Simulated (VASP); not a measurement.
Consider the following.

```xyz
16
Lattice="3.6806 0.0000 0.0000 0.0000 5.2052 0.0000 0.0000 0.0000 29.8537" Properties=species:S:1:pos:R:3 pbc="T T T"
Sr     0.0000     0.0000     8.4858
Sr     1.8403     2.6026    10.3261
Sr     0.0000     0.0000    12.1664
Sr     1.8403     2.6026    14.0067
Sr     0.0000     0.0000    15.8470
Sr     1.8403     2.6026    17.6873
Sr     0.0000     0.0000    19.5276
Sr     1.8403     2.6026    21.3679
O      1.8403     0.0000    10.3261
O      0.0000     2.6026     8.4858
O      1.8403     0.0000    14.0067
O      0.0000     2.6026    12.1664
O      1.8403     0.0000    17.6873
O      0.0000     2.6026    15.8470
O      1.8403     0.0000    21.3679
O      0.0000     2.6026    19.5276
```

All values below come from PBE GGA, VASP's PBE PAW potentials (set 64) (plane waves; VASP). Run with PREC = Normal, EDIFF = 1E-5, 450 eV cut-off, 6×4×1 Γ-centred mesh, Gaussian smearing of 0.050 eV, potentials Sr_sv O.

Question: The ions are relaxed. What does this cell relax into?

Answer: 
```xyz
16
Lattice="3.6806 0.0000 0.0000 0.0000 5.2052 0.0000 0.0000 0.0000 29.8537" Properties=species:S:1:pos:R:3 pbc="T T T"
Sr     0.0000     0.0000     8.5609
Sr     1.8403     2.6026    10.2366
Sr     0.0000     0.0000    12.1758
Sr     1.8403     2.6026    13.9896
Sr     0.0000     0.0000    15.8641
Sr     1.8403     2.6026    17.6779
Sr     0.0000     0.0000    19.6171
Sr     1.8403     2.6026    21.2928
O      1.8403     0.0000    10.1567
O      0.0000     2.6026     8.6710
O      1.8403     0.0000    13.9356
O      0.0000     2.6026    12.2397
O      1.8403     0.0000    17.6141
O      0.0000     2.6026    15.9182
O      1.8403     0.0000    21.1828
O      0.0000     2.6026    19.6970
```

Question: How much energy does the relaxation gain?

Answer: The energy (σ→0) changes by -29.0 meV/atom, in 13 ionic steps.

The cell is a thin slab with vacuum, built from SrO (rock salt): (110) face.
